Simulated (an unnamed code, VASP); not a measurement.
**Al2O3 in two plane-wave programs**

Aim: how closely do two programs agree when they are given the same cell, functional and k mesh? The cell is taken from a series of runs on this material, whose earlier steps may have relaxed, scaled, displaced or heated it; both programs get it as it stands.

Calculated with the unnamed code; plane waves, with VASP 6.6.1 beside it; PBEsol.

**1. Set-up**

It takes space group R-3c (No. 167, trigonal). The conventional cell has a = 4.775 Å, b = 4.775 Å, c = 12.896 Å, α = 90.00°, β = 90.00°, γ = 120.00°. Nearest to Al lie 6 O at 1.84 to 1.99 Å. O has 4 Al at 1.84 to 1.99 Å nearest. Farther neighbours and most contacts between anions are not listed.

**2. The unnamed code: relaxation of cell and atoms, PBEsol**

The unnamed code runs on its PAW soft_1 files.

The relaxed volume is the usual yardstick between codes: in a stiff, nearly cubic crystal its relative difference is about their pressure difference at one cell divided by the bulk modulus.

Contents of input.yaml:

```yaml
crystal:
  lattice:
    - [2.38770803, 1.37854387, 4.29864974]
    - [-2.38770803, 1.37854387, 4.29864974]
    - [0.0, -2.75708774, 4.29864974]
  atoms:
    - { symbol: Al, position: [0.85596, 0.85596, 0.85596] }
    - { symbol: Al, position: [0.64404, 0.64404, 0.64404] }
    - { symbol: Al, position: [0.14404, 0.14404, 0.14404] }
    - { symbol: Al, position: [0.35596, 0.35596, 0.35596] }
    - { symbol: O, position: [0.0526, 0.4474, 0.75] }
    - { symbol: O, position: [0.75, 0.0526, 0.4474] }
    - { symbol: O, position: [0.4474, 0.75, 0.0526] }
    - { symbol: O, position: [0.9474, 0.5526, 0.25] }
    - { symbol: O, position: [0.25, 0.9474, 0.5526] }
    - { symbol: O, position: [0.5526, 0.25, 0.9474] }
kpoints:
  mp_grid: { grid: [7, 7, 7] }
scf:
  occupations: { method: fermi_dirac, width: 0.02 }
hamiltonian:
  xc: pbesol
  pseudopotentials: { kind: paw, paw: { folder: soft_1 }, xc_functional: pbe }
basis:
  ecutwfc: 600
output:
  forces: true
  stress: true
relax:
  f_tol: 0.005
  max_steps: 70
  cell: { stress_tol: 0.02, p_target: 0 }
```

Run with:

```sh
$ dft run input.yaml --threads 4 --pin off --max-ram 10240MiB --backend cpu --events-out ev --progress --plain --runs-dir out
```

Numbers of over 12 decimals in the logs are rounded to 6 here.

The program printed:

```text
Engine: dft, aarch64-unknown-linux-gnu
Pseudopotentials: kind: paw
Pseudopotential: Al, paw, valence charge 3, recommended cutoff 420 eV (normal), soft_1/Al.paw
Pseudopotential: O, paw, valence charge 6, recommended cutoff 420 eV (normal), soft_1/O.paw
Functional definition: PBEsol
  exchange = pbesol_x
  correlation = pbesol_c
Crystal: 10 atoms, lattice volume = 84.896 Å³
Basis set: ecut = 600 eV, 2831 PW (Γ), exchange–correlation on 90×90×90 points (8 copies of the dense FFT grid, shifted against one another)
Bands: 34, of which v1, the nominal top of the filled ones, is band 24 counted from 1 (23 counted from 0)
Symmetry: 12 space group operations
Space group: R-3c (ITA 167), of the structure as read, at distance tolerance 4.4e-5 Å
k-points: 44 of 343
Non-local potential: Al, projectors of the file, l = 0: 2, l = 1: 2, l = 2: 1
Non-local potential: O, projectors of the file, l = 0: 2, l = 1: 2, l = 2: 1
PAW form: soft (Blöchl's): semilocal exchange-correlation on the pseudo side does not see the compensation charge
PAW frozen core: Al, regenerated for the run's functional, and the local potential with it (the file was generated under x = pbe(κ = 0.804, μ = 0.219515), c = pbe(β = 0.066725))
PAW frozen core: O, regenerated for the run's functional, and the local potential with it (the file was generated under x = pbe(κ = 0.804, μ = 0.219515), c = pbe(β = 0.066725))
PAW one-centre angular grid: Al, 110 points (default); XC on 64 Gauss nodes
PAW one-centre angular grid: O, 110 points (default); XC on 64 Gauss nodes
Initial density: superposition of atomic densities (chi_scale 0.1, normalization cell, long waves kept (reshape's long-wave potential 0.00 eV rms))
Initial wavefunctions: pseudopotential atomic-orbital guess
Functional: x = pbesol(κ = 0.804, μ = 0.123457), c = pbesol(β = 0.046)
SCF iter   1: F=—  HF=-5482.166268 eV  |F-HF|=—  |Δ(HF+E_count)|=         —  Δρ=1.20e-1  dr2=1.16e1  ethr=3.10e-3  ⟨swp⟩=6.8  Hψ=7329  notcnv=0  defer=9
preconditioner: auto → Resta (q_TF=auto, 2.481 Å⁻¹)  ε∞=3.3  [insulator: Δε(μ)=6.993 eV  Ē_g=18.249 eV  σ=0.020 eV  W_gap=1.00  n_scr=20 (ndim 8)  ℏωp=27.9 eV  f_vac=0.000  D(μ)=0.00/eV (n_scr^D=0)  ε∞_Penn≈3.3]
SCF iter   2: F=—  HF=-5479.021303 eV  |F-HF|=—  |Δ(HF+E_count)|=    3.14e0  Δρ=4.18e-2  dr2=7.40e-1  ethr=3.10e-3  ⟨swp⟩=3.0  Hψ=3381  notcnv=0  defer=168
SCF iter   3: F=—  HF=-5478.864411 eV  |F-HF|=—  |Δ(HF+E_count)|=   1.57e-1  Δρ=2.08e-2  dr2=2.09e-1  ethr=1.54e-3  ⟨swp⟩=2.0  Hψ=1488  notcnv=0  defer=168
SCF iter   4: F=—  HF=-5478.829186 eV  |F-HF|=—  |Δ(HF+E_count)|=   3.52e-2  Δρ=1.40e-3  dr2=8.46e-4  ethr=4.35e-4  ⟨swp⟩=2.9  Hψ=2240  notcnv=0  defer=168
SCF iter   5: F=—  HF=-5478.829807 eV  |F-HF|=—  |Δ(HF+E_count)|=   6.21e-4  Δρ=1.57e-4  dr2=2.71e-5  ethr=1.76e-6  ⟨swp⟩=2.0  Hψ=2427  notcnv=0  defer=168
SCF iter   6: F=—  HF=-5478.829902 eV  |F-HF|=—  |Δ(HF+E_count)|=   9.48e-5  Δρ=4.03e-5  dr2=1.53e-6  ethr=5.65e-8  ⟨swp⟩=2.6  Hψ=2581  notcnv=0  defer=168
SCF iter   7: F=-5478.829903 eV  HF=-5478.829903 eV  |F-HF|=4.30e-9  |Δ(HF+E_count)|=   5.69e-7  Δρ=4.29e-6  dr2=1.03e-8  ethr=2.08e-10  ⟨swp⟩=4.2  Hψ=4857  notcnv=0
SCF 1 converged in 7 iterations: F = -5478.829903 eV  dr2 = 1.03e-8
  greatest PAW one-centre occupation: 0.857 electrons in one spin orbital (limit 2), on the O atom at site 9 (counted from 0), in its partial waves of l = 0
relax step   1: F+E_penalty+E_count = -5478.82990283 eV  Δ(F+E_penalty+E_count) = +0.000e0 eV  max|allowed force component| = 7.196e-1 eV/Å  Δτ_max = 0.0000 Å  P = +2.352 GPa  Ω = 84.896 Å³  (7 SCF iters, dr2 threshold 1.00e-7 eV, accepted)
[...]
relax step   3: F+E_penalty+E_count = -5478.91263622 eV  Δ(F+E_penalty+E_count) = -1.735e-2 eV  max|allowed force component| = 1.490e-1 eV/Å  Δτ_max = 0.0184 Å  P = -0.246 GPa  Ω = 85.679 Å³  energy of the carried Pulay correction = -7.361e-5 eV  (5 SCF iters, dr2 threshold 1.00e-6 eV, accepted)
[...]
relax step   4: F+E_penalty+E_count = -5478.91597773 eV  Δ(F+E_penalty+E_count) = -3.342e-3 eV  max|allowed force component| = 2.036e-2 eV/Å  Δτ_max = 0.0060 Å  P = +0.044 GPa  Ω = 85.554 Å³  energy of the carried Pulay correction = -6.194e-5 eV  (5 SCF iters, dr2 threshold 1.00e-6 eV, accepted)
[...]
relax step   5: F+E_penalty+E_count = -5478.91689458 eV  Δ(F+E_penalty+E_count) = -9.169e-4 eV  max|allowed force component| = 2.004e-2 eV/Å  Δτ_max = 0.0014 Å  P = +0.016 GPa  Ω = 85.588 Å³  energy of the carried Pulay correction = -6.506e-5 eV  (3 SCF iters, dr2 threshold 1.00e-6 eV, accepted)
[...]
relax step   6: F+E_penalty+E_count = -5478.91698724 eV  Δ(F+E_penalty+E_count) = -9.266e-5 eV  max|allowed force component| = 1.896e-4 eV/Å  Δτ_max = 0.0008 Å  P = -0.001 GPa  Ω = 85.587 Å³  energy of the carried Pulay correction = -6.501e-5 eV  (3 SCF iters, dr2 threshold 8.82e-8 eV, accepted)
[...]
relax step   7: F+E_penalty+E_count = -5478.91704759 eV  Δ(F+E_penalty+E_count) = -6.035e-5 eV  max|allowed force component| = 2.372e-4 eV/Å  Δτ_max = 0.0000 Å  P = -0.002 GPa  Ω = 85.587 Å³  stress off target by 3.95e-3 GPa  SCF on the basis re-selected at this cell (its energy is not comparable with the rows above)  (5 SCF iters)
basis re-selected at this cell: Δ(F+E_penalty+E_count) = -6.035e-5 eV, ΔP = -0.001 GPa vs the last step (what re-selecting the basis moved, of the pressure what is left beyond the Pulay correction that the steps carried, after the strain that the cell walked since its last selection, with what the two solves' SCF thresholds leave and, on support functions, any second-order correction that the steps lacked; it is no m [...]
SCF converged after 5 iterations
Free energy (F): -5478.917048 eV
Harris-Foulkes:  -5478.917048 eV  (|F-HF|=0.00e0)
Internal energy: -5478.917048 eV  (E = F + TS)
E sigma→0 (E₀):  -5478.917048 eV
Fermi energy:    10.541923 eV
--- Per-component energies (eV) ---
  E_band       = 56.393459
  E_kinetic    = 1135.689510
  E_local      = -1961.548995  (includes V_loc(G=0)·N_el)
  E_nonlocal   = 353.895046
  E_hartree    = 741.641759
  E_xc         = -584.819126
  E_vxc        = -676.571877  (∫ρ·V_xc dr)
  E_paw        = -2772.492659  (= ΣΔE_a)
  E_vpaw       = -278.354902  (= ΣTr[D̂ρ^β])
  E_aug_tail   = 0.001193  (compensation charges beyond the density's cutoff)
  E_ewald      = -2391.572059
  E_core_change = 0.288284  (= ΣΔE_core)
  E_smearing   = -0.000000  (= −TS)
  E_closure    = 0.000000  (closes the sum)
  Σ components = -5478.917048   (vs F -5478.917048, Δ=0.00e0)
--- Forces (eV/Å), atoms counted from 1 ---
  atom   1  Al     0.00000000     0.00000000    -0.00016501
  atom   2  Al     0.00000000    -0.00000000     0.00016501
  atom   3  Al    -0.00000000    -0.00000000     0.00016501
  atom   4  Al    -0.00000000     0.00000000    -0.00016501
  atom   5  O     -0.00023724     0.00000000    -0.00000000
  atom   6  O      0.00011862    -0.00020546    -0.00000000
  atom   7  O      0.00011862     0.00020546    -0.00000000
  atom   8  O      0.00023724    -0.00000000     0.00000000
  atom   9  O     -0.00011862     0.00020546     0.00000000
  atom  10  O     -0.00011862    -0.00020546     0.00000000
  max |Σ_I F_I| component: 3.47e-18 eV/Å
--- Stress (GPa, compression-positive) ---
       -0.000676      -0.000000      -0.000000
       -0.000000      -0.000676       0.000000
       -0.000000       0.000000      -0.003954
  P = ⅓ Tr σ = -0.0018 GPa (-0.018 kbar)
--- Relaxed structure (6 steps of the walk, 6 accepted, 1 SCFs on fresh bases) ---
  F+E_penalty+E_count = -5478.91704759 eV   max|allowed force component| = 2.372e-4 eV/Å   (the final SCF, on the basis selected at the relaxed cell)
  cell:  # Å, volume = 85.5871 Å³
    - [2.386667, 1.377943, 4.337448]
    - [-2.386667, 1.377943, 4.337448]
    - [0, -2.755885, 4.337448]
  atoms:
    - { symbol: Al, position: [0.852050, 0.852050, 0.852050] }
    - { symbol: Al, position: [0.647950, 0.647950, 0.647950] }
    - { symbol: Al, position: [0.147950, 0.147950, 0.147950] }
    - { symbol: Al, position: [0.352050, 0.352050, 0.352050] }
    - { symbol: O, position: [0.055842, 0.444158, 0.750000] }
    - { symbol: O, position: [0.750000, 0.055842, 0.444158] }
    - { symbol: O, position: [0.444158, 0.75, 0.055842] }
    - { symbol: O, position: [0.944158, 0.555842, 0.250000] }
    - { symbol: O, position: [0.250000, 0.944158, 0.555842] }
    - { symbol: O, position: [0.555842, 0.250000, 0.944158] }
```

Together with a second run for the bands and any earlier pass of the relaxation (not shown), it took 34 s on 4 threads of Arm Neoverse N1, shared host.

[end of part 1 of 2]

[Lines on the potential files, build, host, timing and source positions are cut from VASP's logs without a mark.]

[Logs are printed without paths, hosts, clocks, repeated set-up lines and the standing remarks that a program may print on its own settings, such as how far it seeks lower states.]

[Hosts, paths, dates, database ids (printed as entryN), source tags and the programs' standing remarks are cut or masked in the printed files.]

[VASP runs that did not converge can be left out without a line of their own.]
